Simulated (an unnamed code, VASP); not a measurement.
# Cross-check of Al53P54H36 (AlP(100) slab, H on both faces) between VASP and the unnamed code, part 2 of 2

Wanted: the spread between two codes on one cell, functional and k mesh. Of the first pair: The structure shown is the start of the unnamed-code relaxation below; VASP solves that cell, so the two are compared at the walk's first step.

VASP 6.6.1 and the unnamed code.

So far: Starting point; the unnamed code: relaxation, LDA; VASP: single point, LDA, start cell, pair 1.

In doubt: warnings of the run leave room for a lower electronic state (step 2), so energies may not be the lowest and differences between runs may mislead.

**4. Side by side**

Known differences besides the potentials themselves: the two LDA forms differ slightly; the cutoff is 420 eV in the unnamed code and 400 eV in VASP (PREC = Accurate, projectors in real space); VASP's log shows a relativistic correction to its local exchange, the unnamed code's none. Total energies have different zeros and are not compared.

Forces on 10 of the 143 atoms, those with the largest forces and the largest differences (eV/Å; atoms numbered as in POSCAR):

```csv
atom,"unnamed code x, y, z","VASP x, y, z"
Al13,"-0.778, 0.001, 0.776","-0.781, 0.001, 0.778"
Al14,"0.071, -0.780, -0.578","0.071, -0.782, -0.579"
Al31,"0.703, -0.014, 0.850","0.701, -0.013, 0.852"
Al37,"0.147, -0.741, -0.854","0.147, -0.739, -0.852"
Al43,"0.127, 0.754, -0.861","0.127, 0.752, -0.858"
Al44,"-0.097, 0.875, -0.523","-0.097, 0.877, -0.524"
Al49,"-0.082, -0.871, -0.517","-0.083, -0.872, -0.516"
H119,"0.001, 0.002, 0.007","0.055, -0.004, -0.022"
H122,"0.112, -0.005, 0.171","0.080, -0.003, 0.117"
H135,"-0.159, 0.002, -0.114","-0.129, 0.000, -0.060"
```

The forces differ by 9.8 meV/Å r.m.s., which is 5.2 % of the r.m.s. force of 0.187 eV/Å (both taken over all components). VASP's last cycles still show a density residual of 3e-03, so its state may not be settled. Where the cell holds vacuum, a pressure given here is an average over it and none of the material.

**5. The unnamed code: relaxation, LDA**

This run makes the geometry at which the two programs are then compared.

The structure compared here is the end of the unnamed-code relaxation.

This is the run of step 2 again, met here at its other cell.

**6. VASP: single point, LDA, relaxed atoms in a fixed cell, pair 2**

The same cell, functional (in two slightly different forms), mesh and smearing now go to VASP, with its own data sets.

Contents of INCAR:

```
SYSTEM = Al53P54H36
PREC = Accurate
ENCUT = 400
EDIFF = 1E-06
NELM = 120
ISMEAR = 0
SIGMA = 0.025
LREAL = Auto
ALGO = Normal
GGA = CA
NBANDS = 332
LORBIT = 11
LWAVE = .FALSE.
LCHARG = .FALSE.
ISIF = 2
LASPH = .TRUE.
GGA_COMPAT = .FALSE.
```

Contents of POSCAR:

```
Al53P54H36
1.0
   11.5887700000      0.0000000000      0.0000000000
    0.0000000000     11.5887700000      0.0000000000
    0.0000000000      0.0000000000     26.7553000000
Al P H
53 54 36
Direct
    0.2586000000      0.1805200000      0.2742400000
    0.0972700000      0.3321300000      0.3734300000
[... 4 atom lines left out ...]
    0.2582000000      0.4825500000      0.2742300000
    0.0970300000      0.6737500000      0.3714700000
[... 4 atom lines left out ...]
    0.2574200000      0.8320700000      0.2834700000
    0.0965800000      0.9898900000      0.3713200000
[... 4 atom lines left out ...]
    0.6035700000      0.1657200000      0.2791900000
[... 5 atom lines left out ...]
    0.6032200000      0.4983500000      0.2793600000
[... 5 atom lines left out ...]
    0.6050500000      0.8319900000      0.2844100000
[... 5 atom lines left out ...]
    0.9350800000      0.1680600000      0.2705600000
[... 5 atom lines left out ...]
    0.9329200000      0.4956100000      0.2709800000
    0.7647000000      0.6742200000      0.3728700000
[... 4 atom lines left out ...]
    0.7646800000      0.9887000000      0.3728100000
    0.9316500000      0.8317900000      0.4733600000
[... 4 atom lines left out ...]
    0.0967400000      0.1637800000      0.3253300000
[... 4 atom lines left out ...]
    0.2663400000      0.6646500000      0.2321800000
    0.0958800000      0.5005800000      0.3250100000
    0.2622200000      0.6649500000      0.4238600000
[... 3 atom lines left out ...]
    0.2704400000      0.9988100000      0.2320700000
    0.0806100000      0.8315000000      0.3191300000
    0.2618100000      0.9988700000      0.4238000000
[... 9 atom lines left out ...]
    0.6104200000      0.6689200000      0.2310000000
[... 1 atom line left out ...]
    0.5987200000      0.6648200000      0.4243400000
[... 3 atom lines left out ...]
    0.6154400000      0.9954700000      0.2308600000
    0.4311100000      0.8320700000      0.3269600000
    0.5987500000      0.9987100000      0.4242400000
[... 3 atom lines left out ...]
    0.9021700000      0.3317100000      0.2229500000
    0.7713200000      0.1607700000      0.3254700000
[... 4 atom lines left out ...]
    0.9262900000      0.6553500000      0.2161800000
    0.7700800000      0.5010200000      0.3262300000
    0.9316100000      0.6659900000      0.4236500000
[... 3 atom lines left out ...]
    0.9641100000      0.0145300000      0.2138400000
    0.7815500000      0.8314700000      0.3202400000
    0.9314400000      0.9975500000      0.4236700000
[... 7 atom lines left out ...]
    0.3623300000      0.6683800000      0.1990100000
    0.1755700000      0.6728800000      0.1965100000
[... 2 atom lines left out ...]
    0.3720600000      0.9953000000      0.2022300000
    0.1847800000      0.9889400000      0.1941000000
[... 6 atom lines left out ...]
    0.7173100000      0.6765200000      0.2046300000
    0.5301900000      0.6678600000      0.1907100000
[... 2 atom lines left out ...]
    0.7253500000      0.9923700000      0.2071200000
    0.5414500000      0.9963100000      0.1883800000
[... 6 atom lines left out ...]
    0.0256600000      0.6091300000      0.1909300000
    0.8573300000      0.5798800000      0.1854100000
[... 2 atom lines left out ...]
    0.8694400000      0.0570400000      0.1842100000
    0.0358100000      0.1001600000      0.1899500000
[... 1 atom line left out ...]
    0.6158400000      0.6660600000      0.7976300000
```

Contents of KPOINTS:

```
Automatic mesh
0
Gamma
1 1 1
0 0 0
```

The projector-augmented-wave data sets are Al, P and H (LDA family, release 64).

Run with:

```console
> export OMP_NUM_THREADS=3
> mpirun -np 1 vasp_gam
```

Numbers of over 12 decimals in the logs are rounded to 6 here.

What it wrote:

```text
[... set-up lines as in an earlier step ...]
 entering main loop
       N       E                     dE             d eps       ncg     rms          rms(c)
DAV:   1     0.261044673175E+04    0.26104E+04   -0.16131E+05   664   0.953E+02
DAV:   2    -0.361446227968E+03   -0.29719E+04   -0.27995E+04   968   0.197E+02
DAV:   3    -0.728462916372E+03   -0.36702E+03   -0.36184E+03   824   0.715E+01
DAV:   4    -0.746982574649E+03   -0.18520E+02   -0.18452E+02   840   0.178E+01
[...]
DAV:  26    -0.712141357113E+03   -0.51546E-05   -0.41344E-07   552   0.483E-04    0.336E-04
DAV:  27    -0.712141359390E+03   -0.22769E-05   -0.21444E-07   560   0.337E-04    0.844E-04
DAV:  28    -0.712141360086E+03   -0.69610E-06   -0.68387E-08   568   0.242E-04
   1 F= -.71214136E+03 E0= -.71213431E+03  d E =-.141047E-01
```

From OUTCAR (step 6):

```text
  FREE ENERGIE OF THE ION-ELECTRON SYSTEM (eV)
  ---------------------------------------------------
  free  energy   TOTEN  =      -712.1413600859 eV

  energy  without entropy=     -712.1272553464  energy(sigma->0) =     -712.13430772
```

**7. Side by side**

The largest component of a force difference here is 54 meV/Å. Where the cell holds vacuum, a pressure given here is an average over it and none of the material.

**8. What came out**

```yaml
r_m_s_force_difference_single_point_lda_start_cell_pair_1: 9.8 meV/Å
r_m_s_force_difference_single_point_lda_relaxed_atoms_in_a_fixed_cell_pair_2: 10.0 meV/Å
```

**Reading.** The r.m.s. force difference is 10.0 meV/Å (single point, LDA, relaxed atoms in a fixed cell, pair 2), within the 12 meV/Å picked in this series as the mark of a large difference. Such differences can come from data sets, numerical settings and the points named under the comparisons, not from the functional's error against experiment.

[Lines on the potential files, build, host, timing and source positions are cut from VASP's logs without a mark.]

[Logs are printed without paths, hosts, clocks, repeated set-up lines and the standing remarks that a program may print on its own settings, such as how far it seeks lower states.]

[Hosts, paths, dates, database ids (printed as entryN), source tags and the programs' standing remarks are cut or masked in the printed files.]

[VASP runs that did not converge can be left out without a line of their own.]
